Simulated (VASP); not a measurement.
# TeRh (F-43m) in VASP: a series of runs

The runs below take TeRh through single point, with PBE, RPBE.

Everything below comes from runs of VASP 6.6.1. Logs are shortened: lines on timing, memory, paths and dates and some standing lists are left out, and cuts for length are marked.

## 1. The cell of the first run

Symmetry: F-43m, No. 216, cubic system. Conventional cell: a = 6.049 Å, b = 6.049 Å, c = 6.049 Å, α = 90.00°, β = 90.00°, γ = 90.00°. Within 3.5 Å of Rh (site symmetry -43m) lie 4 Te at 2.62 Å. Te (site symmetry -43m) has 4 Rh at 2.62 Å within 3.5 Å.

## 2. Single point, PBE (27.66 Å³/atom)

Input file INCAR:

```
PREC = Accurate
ENCUT = 500
EDIFF = 1E-6
ISMEAR = 0
SIGMA = 0.05
LREAL = False
LASPH = True
NELM = 120
ALGO = Normal
ISIF = 2
LWAVE = False
LCHARG = False
GGA = PE
NBANDS = 18
GGA_COMPAT = False
```

Input file KPOINTS:

```
regular mesh
0
Gamma
  6 6 6
```

Input file POSCAR:

```
TeRh
1.0
    0.0000000000      3.0242639019      3.0242639019
    3.0242639019      0.0000000000      3.0242639019
    3.0242639019      3.0242639019      0.0000000000
Rh Te
1 1
Direct
    0.0000000000      0.0000000000      0.0000000000
    0.2500000000      0.2500000000      0.2500000000
```

Potentials or basis: VASP PAW PBE potentials, release 64 (Rh_pv, Te).

Started as:

```console
$ cat potpaw_PBE.64/Rh_pv/POTCAR potpaw_PBE.64/Te/POTCAR > POTCAR
$ mpirun -np 1 vasp_std > vasp.out
```

OUTCAR:

```text
PREC = Accurate
   ENCUT = 500
   EDIFF = 1E-6
   ISMEAR = 0
   LREAL = False
   LASPH = True
   NELM = 120
   ISIF = 2
   GGA = PE

 ion  position               nearest neighbor table
   1  0.000  0.000  0.000-   2 2.62   2 2.62   2 2.62   2 2.62
   2  0.250  0.250  0.250-   1 2.62   1 2.62   1 2.62   1 2.62

  LATTYP: Found a face centered cubic cell.
 ALAT       =     6.0485278038

  Lattice vectors:

 A1 = (   0.0000000000,   3.0242639019,   3.0242639019)
 A2 = (   3.0242639019,   0.0000000000,   3.0242639019)
 A3 = (   3.0242639019,   3.0242639019,   0.0000000000)

Analysis of symmetry for initial positions (statically):
=====================================================================
 Subroutine PRICEL returns:
 Original cell was already a primitive cell.

 Routine SETGRP: Setting up the symmetry group for a
 face centered cubic supercell.

 Subroutine GETGRP returns: Found 24 space group operations
 (whereof 24 operations were pure point group operations)
 out of a pool of 48 trial point group operations.

The static configuration has the point symmetry T_d .

Analysis of symmetry for dynamics (positions and initial velocities):
=====================================================================
 Subroutine PRICEL returns:
 Original cell was already a primitive cell.

 Routine SETGRP: Setting up the symmetry group for a
 face centered cubic supercell.

 Subroutine GETGRP returns: Found 24 space group operations
 (whereof 24 operations were pure point group operations)
 out of a pool of 48 trial point group operations.

The dynamic configuration has the point symmetry T_d .

 Subroutine INISYM returns: Found 24 space group operations
 (whereof 24 operations are pure point group operations),
 and found     1 'primitive' translations

----------------------------------------------------------------------------------------

                                     Primitive cell

  volume of cell :      55.3209

  direct lattice vectors                    reciprocal lattice vectors
     0.000000000  3.024263902  3.024263902    -0.165329487  0.165329487  0.165329487
     3.024263902  0.000000000  3.024263902     0.165329487 -0.165329487  0.165329487
     3.024263902  3.024263902  0.000000000     0.165329487  0.165329487 -0.165329487

  length of vectors
     4.276955026  4.276955026  4.276955026     0.286359072  0.286359072  0.286359072

  position of ions in fractional coordinates (direct lattice)
     0.000000000  0.000000000  0.000000000
     0.250000000  0.250000000  0.250000000

  ion indices of the primitive-cell ions
   primitive index   ion index
                 1           1
                 2           2

----------------------------------------------------------------------------------------

 KPOINTS: regular mesh

Automatic generation of k-mesh.
 Grid dimensions read from file:
 generate k-points for:    6    6    6

 Generating k-lattice:

  Cartesian coordinates                     Fractional coordinates (reciprocal lattice)
    -0.027554915  0.027554915  0.027554915     0.166666667  0.000000000  0.000000000
     0.027554915 -0.027554915  0.027554915     0.000000000  0.166666667  0.000000000
     0.027554915  0.027554915 -0.027554915     0.000000000  0.000000000  0.166666667

  Length of vectors
     0.047726512  0.047726512  0.047726512

  Shift w.r.t. Gamma in fractional coordinates (k-lattice)
     0.000000000  0.000000000  0.000000000

 Subroutine IBZKPT returns following result:
 ===========================================

 Found     16 irreducible k-points:

 Following reciprocal coordinates:
            Coordinates               Weight
  0.000000  0.000000  0.000000      1.000000
  0.166667  0.000000  0.000000      8.000000
  0.333333  0.000000  0.000000      8.000000
  0.500000  0.000000  0.000000      4.000000
  0.166667  0.166667  0.000000      6.000000
  0.333333  0.166667  0.000000     24.000000
[... 8 lines left out ...]
 -0.333333  0.333333  0.166667     24.000000
 -0.333333  0.500000  0.166667     12.000000
   k-points           NKPTS =     16   k-points in BZ     NKDIM =     16   number of bands    NBANDS=     18
   number of dos      NEDOS =    301   number of ions     NIONS =      2
   total plane-waves  NPLWV =  32768
   dimension x,y,z NGX =    32 NGY =   32 NGZ =   32
   dimension x,y,z NGXF=    64 NGYF=   64 NGZF=   64
   ions per type =               1   1
   NGX,Y,Z   is equivalent  to a cutoff of  12.44, 12.44, 12.44 a.u.
   NGXF,Y,Z  is equivalent  to a cutoff of  24.88, 24.88, 24.88 a.u.
 SYSTEM =  unknown system
   PREC   = accura    normal or accurate (medium, high low for compatibility)
   ISTART =      0    job   : 0-new  1-cont  2-samecut
   ICHARG =      2    charge: 1-file 2-atom 10-const
   ISPIN  =      1    spin polarized calculation?
   LNONCOLLINEAR =      F non collinear calculations
   LSORBIT =      F    spin-orbit coupling
   LASPH  =      T    aspherical Exc in radial PAW
   ENCUT  =  500.0 eV  36.75 Ry    6.06 a.u.   7.80  7.80  7.80*2*pi/ulx,y,z
   NELM   =    120;   NELMIN=  2; NELMDL= -5     # of ELM steps
   EDIFF  = 0.1E-05   stopping-criterion for ELM
   LREAL  =      F    real-space projection
   EDIFFG = 0.1E-04   stopping-criterion for IOM
   NSW    =      0    number of steps for IOM
   IBRION =     -1    ionic relax: 0-MD 1-quasi-New 2-CG
   NFREE  =      0    steps in history (QN), initial steepest desc. (CG)
   ISIF   =      2    stress and relaxation
   ISYM   =      2    0-nonsym 1-usesym 2-fastsym
   POTIM  = 0.5000    time-step for ionic-motion
   TEBEG  =    0.0;   TEEND  =   0.0 temperature during run
   PSTRESS=    0.0 pullay stress
   NELECT =      21.0000    total number of electrons
   NUPDOWN=      -1.0000    fix difference up-down
   EMIN   =  10.00;   EMAX   =-10.00  energy-range for DOS
   EFERMI =   0.00;   METHOD = LEGACY
   ISMEAR =     0;   SIGMA  =   0.05  broadening in eV -4-tet -1-fermi 0-gaus
   EFERMI_NEDOS =   21; number of points for ismear=-14 and -15
   IALGO  =     38    algorithm
   IMIX   =      4    mixing-type and parameters
     AMIX     =   0.40;   BMIX     =  1.00
     AMIX_MAG =   1.60;   BMIX_MAG =  1.00
  volume/ion in A,a.u.               =      27.66       186.66
  Fermi-wavevector in a.u.,A,eV,Ry     =   1.185364  2.240012 19.117367  1.405087
  Thomas-Fermi vector in A             =   2.321559
   LORBIT       =      0    0 simple, 1 ext, 2 COOP (PROOUT), +10 PAW based schemes
   GGA     = PE    functional components
   LHFCALC =     F    Hartree Fock is set to
   AEXX    =    0.0000 exact exchange contribution
   IVDW    =     0    specifies the selected vdW correction
   LEPSILON=     F    determine dielectric tensor
   LRPA    =     F    only Hartree local field effects (RPA)
 non-spin polarized calculation
 Gauss-broadening in eV      SIGMA  =   0.05
  energy-cutoff  :      500.00
  volume of cell :       55.32
 maximum number of plane-waves:      1420
   NGX = 15   NGY = 15   NGZ = 15

 number of electron      21.0000007 magnetization

 Free energy of the ion-electron system (eV)
  ---------------------------------------------------
  ext. energy  EPLUGINS =         0.00000000
  ---------------------------------------------------
  free energy    TOTEN  =       -10.49066515 eV

  energy without entropy =      -10.48916232  energy(sigma->0) =      -10.48991374

 E-fermi :   5.6754     XC(G=0):  -9.6906

 val. band max:        5.6415865311   @ k =  -0.3333   0.5000   0.1667
 cond. band min:       5.8427880600   @ k =   0.3333   0.3333   0.0000
 fundamental gap:      0.2012015289
 Fermi energy:         5.6753530503

 k-point     1 :       0.0000    0.0000    0.0000
  band No.  band energies     occupation
      1     -40.1628      2.00000
      2     -40.1628      2.00000
      3     -40.1628      2.00000
      4      -6.4735      2.00000
      5       1.7922      2.00000
      6       1.7922      2.00000
[... 10 lines left out ...]
     17      15.5780      0.00000
     18      16.9670      0.00000

 k-point     2 :       0.1667    0.0000    0.0000
  band No.  band energies     occupation
      1     -40.1641      2.00000
      2     -40.1630      2.00000
      3     -40.1630      2.00000
      4      -6.3111      2.00000
      5       1.5806      2.00000
      6       1.8683      2.00000
[... 10 lines left out ...]
     17      15.8466      0.00000
     18      15.8971      0.00000

 k-point     3 :       0.3333    0.0000    0.0000
  band No.  band energies     occupation
      1     -40.1666      2.00000
      2     -40.1634      2.00000
      3     -40.1634      2.00000
      4      -5.9545      2.00000
      5       1.2328      2.00000
      6       2.0019      2.00000
[... 10 lines left out ...]
     17      15.5868      0.00000
     18      16.3476      0.00000

 k-point     4 :       0.5000    0.0000    0.0000
  band No.  band energies     occupation
      1     -40.1678      2.00000
      2     -40.1636      2.00000
      3     -40.1636      2.00000
      4      -5.7566      2.00000
      5       1.0944      2.00000
      6       2.0544      2.00000
[... 207 lines left out ...]
      4      -5.7092      2.00000
      5       1.2138      2.00000
      6       1.9657      2.00000
[... 10 lines left out ...]
     17      15.6373      0.00000
     18      17.9033      0.00000

 k-point    15 :      -0.3333    0.3333    0.1667
  band No.  band energies     occupation
      1     -40.1674      2.00000
      2     -40.1651      2.00000
      3     -40.1643      2.00000
      4      -5.5755      2.00000
      5       1.4639      2.00000
      6       1.7011      2.00000
[... 10 lines left out ...]
     17      16.2422      0.00000
     18      17.7069      0.00000

 k-point    16 :      -0.3333    0.5000    0.1667
  band No.  band energies     occupation
      1     -40.1676      2.00000
      2     -40.1651      2.00000
      3     -40.1647      2.00000
      4      -5.5114      2.00000
      5       1.1449      2.00000
      6       2.0751      2.00000
[... 10 lines left out ...]
     17      18.1230      0.00000
     18      18.5480      0.00000

------------------------ aborting loop because EDIFF is reached ----------------------------------------

  FORCE on cell =-STRESS in cart. coord.  units (eV):
  Direction    XX          YY          ZZ          XY          YZ          ZX
  --------------------------------------------------------------------------------------
  -------------------------------------------------------------------------------------
  Total       -1.7177832     -1.7177832     -1.7177832      0.0000000     -0.0000000      0.0000000
  in kB      -49.7496332    -49.7496332    -49.7496332      0.0000000     -0.0000000      0.0000000
  external PRESSURE =     -49.7496332 kB  Pullay stress =       0.0000000 kB

 VOLUME and BASIS-vectors are now :
 -----------------------------------------------------------------------------
  energy-cutoff  :      500.00
  volume of cell :       55.32
      direct lattice vectors                 reciprocal lattice vectors
     0.000000000  3.024263902  3.024263902    -0.165329487  0.165329487  0.165329487
     3.024263902  0.000000000  3.024263902     0.165329487 -0.165329487  0.165329487
     3.024263902  3.024263902  0.000000000     0.165329487  0.165329487 -0.165329487

 POSITION                                       TOTAL-FORCE (eV/Angst)
 -----------------------------------------------------------------------------------
      0.00000      0.00000      0.00000        -0.000000      0.000000      0.000000
      1.51213      1.51213      1.51213         0.000000     -0.000000     -0.000000
 -----------------------------------------------------------------------------------
    total drift:                               -0.000000     -0.000000     -0.000000

  FREE ENERGIE OF THE ION-ELECTRON SYSTEM (eV)
  ---------------------------------------------------
  free  energy   TOTEN  =       -10.4906651471 eV

  energy  without entropy=      -10.4891623233  energy(sigma->0) =      -10.48991374
```

Run time: 16 s. Hardware: 1 thread of Intel Xeon 8481C, shared host; peak memory 0.18 GiB.

What came out:

| Item | Value |
| --- | --- |
| Free energy | -10.4907 eV |
| Pressure | -5.0 GPa |
| Band gap on the k mesh | zero (an odd number of electrons rules out a gap without spin polarisation) |

Caveat: the cell stands under tension; spin-orbit coupling is left out, which moves the levels of the heavy elements; an odd number of electrons without spin polarisation forces a metal; a magnetic or distorted state may lie lower.

## 3. Single point, RPBE

This run uses another cell than the first one, of 25.29 Å³/atom.

Input file INCAR:

```
  ALGO = Normal
  EDIFF = 1E-6
  ENCUT = 500
  GGA = RP
  GGA_COMPAT = False
  ISIF = 2
  ISMEAR = 1
  LASPH = True
  LCHARG = True
  LELF = True
  LREAL = False
  LVHAR = True
  LWAVE = False
  NBANDS = 18
  NELM = 120
  PREC = Accurate
  SIGMA = 0.05
```

Input file KPOINTS:

```
k-points
0
Gamma
  10 10 10
```

Input file POSCAR:

```
TeRh
1.0
    0.0000000000      2.9354142222      2.9354142222
    2.9354142222      0.0000000000      2.9354142222
    2.9354142222      2.9354142222      0.0000000000
Rh Te
1 1
Direct
    0.0000000000      0.0000000000      0.0000000000
    0.2500000000      0.2500000000      0.2500000000
```

Potentials or basis: VASP PAW PBE potentials, release 64 (Rh_pv, Te).

Started as:

```console
$ cat potpaw_PBE.64/Rh_pv/POTCAR potpaw_PBE.64/Te/POTCAR > POTCAR
$ mpirun -np 1 vasp_std > vasp.out
```

It took 53 s on 1 thread of Intel Xeon (Emerald Rapids), shared host; peak memory 0.19 GiB.

The run converged. Its results:

```yaml
Free_energy: -9.5748 eV
Pressure: 4.1 GPa
Band_gap_on_the_k_mesh: zero (an odd number of electrons rules out a gap without spin polarisation)
```

Levels at points of the mesh, in eV from the Fermi level:
```
           k point  band 6  band 7  band 8  band 9  band 10  band 11  band 12  band 13  band 14  band 15
(0.00, 0.00, 0.00)   -4.38   -4.38   -2.07   -2.07     3.10     3.10     3.10     3.19     6.34     6.34
(0.50, 0.00, 0.00)   -4.09   -4.09   -1.97   -1.97    -1.71     1.32     1.32     4.20     7.25     7.25
(0.50, 0.50, 0.00)   -3.43   -3.43   -2.15   -1.81    -1.41    -0.79    -0.79     4.50     5.19    11.45
```

Caveat: the cell stands under pressure; the PAW data sets were made with another functional, which shifts forces and pressure a little; spin-orbit coupling is left out, which moves the levels of the heavy elements; an odd number of electrons without spin polarisation forces a metal; a magnetic or distorted state may lie lower.

The gap in the log of VASP goes by the Fermi energy; the results here count the filled bands.